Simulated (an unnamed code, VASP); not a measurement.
# ZrN: VASP beside the unnamed code, part 2 of 2

Wanted: the spread between two codes on one cell, functional and k mesh. Of the first pair: The structure shown is the start of the unnamed-code relaxation below; VASP solves that cell, so the two are compared at the walk's first step.

VASP 6.6.1 and the unnamed code.

So far. Step 3 (VASP: single point, PBEsol, start cell, pair 1): The run ends at a pressure of -3.26 GPa, with forces up to 1.4 eV/Å.

### Step 6. VASP: single point, PBEsol, relaxed cell, pair 2

Level of this step: PBEsol; plane waves and PAW (N, Zr_sv) (VASP).

The same cell, functional, mesh and smearing now go to VASP, with its own data sets.

Input file INCAR:

```
SYSTEM = ZrN
PREC = Accurate
ENCUT = 520
EDIFF = 1E-06
NELM = 120
ISMEAR = 0
SIGMA = 0.1
LREAL = .FALSE.
ALGO = Normal
GGA = PS
NBANDS = 23
LASPH = .TRUE.
LORBIT = 11
LWAVE = .FALSE.
LCHARG = .FALSE.
ISIF = 2
LDIPOL = .TRUE.
IDIPOL = 3
DIPOL = 0.5 0.5 0.269
LVHAR = .TRUE.
GGA_COMPAT = .FALSE.
NELMDL = -8
KPAR = 2
```

Input file POSCAR:

```
ZrN
1.0
    2.2127519201      2.2127519201      0.0000000000
   -2.2127519201      2.2127519201      0.0000000000
    0.0000000000      0.0000000000     28.3800277600
N Zr
2 2
Direct
    0.5000000000      0.5000000000      0.2257552746
    0.0000000000      0.0000000000      0.3130038883
    0.0000000000      0.0000000000      0.2317245089
    0.5000000000      0.5000000000      0.3070346540
```

Input file KPOINTS:

```
Automatic mesh
0
Gamma
6 6 1
0 0 0
```

The projector-augmented-wave data sets are N and Zr_sv (PBE family, release 64).

The run is started by

```bash
mpirun -np 2 vasp_std
```

Numbers of over 12 decimals in the logs are rounded to 6 here.

Output:

```text
[banner, memory and clock lines left out]
running    2 mpi-ranks, on    1 nodes
[...]
[... a notice as in an earlier step ...]

 LDA part: xc-table for (Slater+PW92), standard interpolation
 POSCAR, INCAR and KPOINTS ok, starting setup
[...]
entering main loop
       N       E                     dE             d eps       ncg     rms          rms(c)
DAV:   1     0.328418575327E+03    0.32842E+03   -0.16415E+04   580   0.119E+03
DAV:   2    -0.591968513492E+01   -0.33434E+03   -0.31908E+03   621   0.326E+02
DAV:   3    -0.467898936015E+02   -0.40870E+02   -0.40263E+02   746   0.101E+02
DAV:   4    -0.493662293166E+02   -0.25763E+01   -0.25673E+01   645   0.255E+01
[...]
DAV:  25    -0.410900060679E+02   -0.47800E-05   -0.20593E-07   398   0.834E-04    0.203E-04
DAV:  26    -0.410900079233E+02   -0.18554E-05   -0.93692E-08   391   0.502E-04    0.181E-04
DAV:  27    -0.410900081999E+02   -0.27657E-06   -0.12731E-08   384   0.386E-04
   1 F= -.41090008E+02 E0= -.41084751E+02  d E =-.105145E-01
```

Parts of OUTCAR (step 6):

```text
  Total        0.1501363      0.1501363      0.0253140      0.0000000      0.0000000      0.0000000
  in kB        0.8655416      0.8655416      0.1459363      0.0000000      0.0000000      0.0000000
  external PRESSURE =       0.6256732 kB  Pullay stress =       0.0000000 kB

 POSITION                                       TOTAL-FORCE (eV/Angst)
 -----------------------------------------------------------------------------------
      0.00000      2.21275      6.40694        -0.000000     -0.000000     -0.011544
      0.00000      0.00000      8.88306         0.000000      0.000000      0.011544
      0.00000      0.00000      6.57635        -0.000000     -0.000000     -0.019518
      0.00000      2.21275      8.71365        -0.000000     -0.000000      0.019518
 -----------------------------------------------------------------------------------
    total drift:                                0.000000     -0.000000     -0.000002

  FREE ENERGIE OF THE ION-ELECTRON SYSTEM (eV)
  ---------------------------------------------------
  free  energy   TOTEN  =       -41.0900081999 eV

  energy  without entropy=      -41.0794937090  energy(sigma->0) =      -41.08475095

[... 1 part as in an earlier step ...]

[... 2 further parts left out ...]
[key lines of the parts left out:]
E-fermi :  -0.1992
```

The run ends at a pressure of 0.06 GPa, with forces up to 0.020 eV/Å.

### Step 7. Comparison

The largest component of a force difference here is 21 meV/Å. Where the cell holds vacuum, a pressure given here is an average over it and none of the material.

### Step 8. The unnamed code: relaxation, PBEsol

The two programs are compared at the cell with which this relaxation starts, whose forces are those of its first step.

The structure compared here is the start of the unnamed-code relaxation; VASP solves that cell, so the two are compared at the walk's first step.

Input file input.yaml:

```yaml
crystal:
  lattice:
    - [2.2127519201, 2.2127519201, 0.0]
    - [-2.2127519201, 2.2127519201, 0.0]
    - [0.0, 0.0, 28.38002776]
  atoms:
    - { symbol: "N", position: [0.5, 0.5, 0.2257552746] }
    - { symbol: "N", position: [0.0, 0.0, 0.3130038883] }
    - { symbol: Zr, position: [0.0, 0.0, 0.2317245089] }
    - { symbol: Zr, position: [0.5, 0.5, 0.307034654] }
  periodic: [true, true, false]
kpoints:
  mp_grid: { grid: [12, 12, 1] }
hamiltonian:
  xc: pbesol
scf:
  occupations: { method: gaussian, width: 0.1 }
output:
  forces: true
  stress: true
  eigenvalues: true
  write_density: true
  write_potential: true
  elf: true
  volumetric_format: npy
relax:
  adjacent_minimum: "off"
  f_tol: 0.005
  max_steps: 80
  cell: { stress_2d_tol: 0.02 }
```

The run is started by

```bash
dft run input.yaml --threads 8 --pin off --max-ram 14336MiB --backend cpu --events-out ev --progress --plain --runs-dir out
```

Output:

```text
[...]
Crystal: 4 atoms, lattice volume = 277.913 Å³
Basis set: ecut = 420 eV, 5455 PW (Γ), exchange–correlation on 48×48×384 points (8 copies of the dense FFT grid, shifted against one another)
Bands: 21, of which v1, the nominal top of the filled ones, is band 17 counted from 1 (16 counted from 0)
Symmetry: 16 space group operations
[...]
k-points: 28 of 144
[...]
--- Relaxed structure (5 steps of the walk, 5 accepted, 1 SCFs on fresh bases) ---
[...]
cell:  # Å, volume = 279.2595 Å³
    - [2.218107, 2.218107, 0.0]
    - [-2.218107, 2.218107, 0.0]
    - [0.0, 0.0, 28.38002776]
  atoms:
    - { symbol: N, position: [0.5, 0.5, 0.226744] }
    - { symbol: N, position: [0, 0, 0.312016] }
    - { symbol: Zr, position: [0, 0, 0.231833] }
    - { symbol: Zr, position: [0.5, 0.5, 0.306927] }
[key lines of the parts left out:]
SCF converged after 7 iterations
Free energy (F): -9019.943593 eV
Fermi energy:    -2.633272 eV
P = ½ c Tr σ = 0.0105 N/m
```

The job ended after 14 s (8 threads of Arm Neoverse V1, shared host; peak memory 0.75 GiB).

### Step 9. VASP: single point, PBEsol, start cell, pair 3

The same cell, functional, mesh and smearing now go to VASP, with its own data sets.

INCAR is that of step 6.

Input file POSCAR:

```
ZrN
1.0
    2.2127520000      2.2127520000      0.0000000000
   -2.2127520000      2.2127520000      0.0000000000
    0.0000000000      0.0000000000     28.3800280000
N Zr
2 2
Direct
    0.5000000000      0.5000000000      0.2257552741
    0.0000000000      0.0000000000      0.3130038843
    0.0000000000      0.0000000000      0.2317245071
    0.5000000000      0.5000000000      0.3070346513
```

Input file KPOINTS:

```
Automatic mesh
0
Gamma
12 12 1
0 0 0
```

The run is started by

```bash
mpirun -np 2 vasp_std
```

Output:

```text
[... set-up lines as in an earlier step ...]
 entering main loop
       N       E                     dE             d eps       ncg     rms          rms(c)
DAV:   1     0.326158584626E+03    0.32616E+03   -0.16206E+04  1616   0.118E+03
DAV:   2    -0.659078416000E+01   -0.33275E+03   -0.31872E+03  1765   0.323E+02
DAV:   3    -0.469527150537E+02   -0.40362E+02   -0.39704E+02  2110   0.998E+01
DAV:   4    -0.493857429254E+02   -0.24330E+01   -0.24255E+01  1811   0.249E+01
[...]
DAV:  25    -0.410976493013E+02   -0.54116E-05   -0.42537E-07  1141   0.129E-03    0.408E-04
DAV:  26    -0.410976506966E+02   -0.13953E-05   -0.72257E-08  1127   0.640E-04    0.178E-04
DAV:  27    -0.410976509077E+02   -0.21114E-06   -0.73993E-09  1085   0.375E-04
   1 F= -.41097651E+02 E0= -.41093588E+02  d E =-.812607E-02
```

OUTCAR, selected parts (step 9):

```text
  Total        0.4657110      0.4657110     -0.5130512      0.0000000      0.0000000     -0.0000000
  in kB        2.6848421      2.6848421     -2.9577603      0.0000000      0.0000000     -0.0000000
  external PRESSURE =       0.8039747 kB  Pullay stress =       0.0000000 kB

 POSITION                                       TOTAL-FORCE (eV/Angst)
 -----------------------------------------------------------------------------------
      0.00000      2.21275      6.40694         0.000000      0.000000      0.149394
      0.00000      0.00000      8.88306        -0.000000     -0.000000     -0.149394
      0.00000      0.00000      6.57635         0.000000     -0.000000      0.045920
      0.00000      2.21275      8.71365        -0.000000      0.000000     -0.045920
 -----------------------------------------------------------------------------------
    total drift:                                0.000000     -0.000000      0.000008

  FREE ENERGIE OF THE ION-ELECTRON SYSTEM (eV)
  ---------------------------------------------------
  free  energy   TOTEN  =       -41.0976509077 eV

  energy  without entropy=      -41.0895248396  energy(sigma->0) =      -41.09358787

[... 3 further parts left out ...]
[key lines of the parts left out:]
E-fermi :  -0.1479
```

The run ends at a pressure of 0.08 GPa, with forces up to 0.15 eV/Å.

### Step 10. Comparison

Forces (eV/Å; atoms numbered as in POSCAR):

```tsv
atom	unnamed code x, y, z	VASP x, y, z
N1	0.000, 0.000, 0.162	0.000, 0.000, 0.149
N2	0.000, 0.000, -0.162	0.000, 0.000, -0.149
Zr3	0.000, 0.000, 0.066	0.000, 0.000, 0.046
Zr4	0.000, 0.000, -0.066	0.000, 0.000, -0.046
```

The forces differ by 9.5 meV/Å r.m.s., which is 14.8 % of the r.m.s. force of 0.064 eV/Å (both taken over all components). Where the cell holds vacuum, a pressure given here is an average over it and none of the material.

### Step 11. Summary of results

| Item | Value |
| --- | --- |
| r.m.s. force difference (single point, PBEsol, start cell, pair 1) | 1.4 % of the r.m.s. force |
| r.m.s. force difference (single point, PBEsol, relaxed cell, pair 2) | 9.9 meV/Å |
| r.m.s. force difference (single point, PBEsol, start cell, pair 3) | 9.5 meV/Å |

In words: The r.m.s. force difference is 9.9 meV/Å (single point, PBEsol, relaxed cell, pair 2), within the 12 meV/Å picked in this series as the mark of a large difference. 1 further pair of this series is not shown here. Such differences can come from data sets, numerical settings and the points named under the comparisons, not from the functional's error against experiment.

[Lines on the potential files, build, host, timing and source positions are cut from VASP's logs without a mark.]

[Logs are printed without paths, hosts, clocks, repeated set-up lines and the standing remarks that a program may print on its own settings, such as how far it seeks lower states.]

[Hosts, paths, dates, database ids (printed as entryN), source tags and the programs' standing remarks are cut or masked in the printed files.]

[VASP runs that did not converge can be left out without a line of their own.]
